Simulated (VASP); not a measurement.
Au (fcc): one (111) plane of a periodic stack of 9 atoms is slid along ⟨112⟩ by tilting the cell, in parts of the partial Burgers vector. The neighbour distance in the planes is held at 2.885 Å, close to the measured one and shorter than PBE's own, and the cell's height is fixed too, so these are energies of slightly compressed gold. At the ends the atoms are relaxed; the steps between are rigid, which overstates the barrier. Calculation: PBE GGA, VASP's PBE PAW potentials (set 64) (plane waves; VASP). Settings: PREC = Normal, LREAL = Auto, 400 eV cut-off, 14×14×2 Γ-centred mesh, first-order Methfessel-Paxton smearing of 0.10 eV, potentials Au.

### Question
Give the fault energy along the slip, the stable stacking-fault energy and the barrier.

### Answer
The fault at full slip costs 48 mJ/m², and the rigid barrier is 154 mJ/m², at 0.50 of the slip.
```
slip   γ (mJ/m²)
-----  ---------
0.000          0
0.125         26
0.250         78
0.375        127
0.500        154
0.625        149
0.750        116
0.875         75
1.000         48
```

Runs of the series that failed, ran out of time, didn't relax or are held back are left out, and so is the opposite way of slip.

The cell is a supercell, built from Au (fcc).
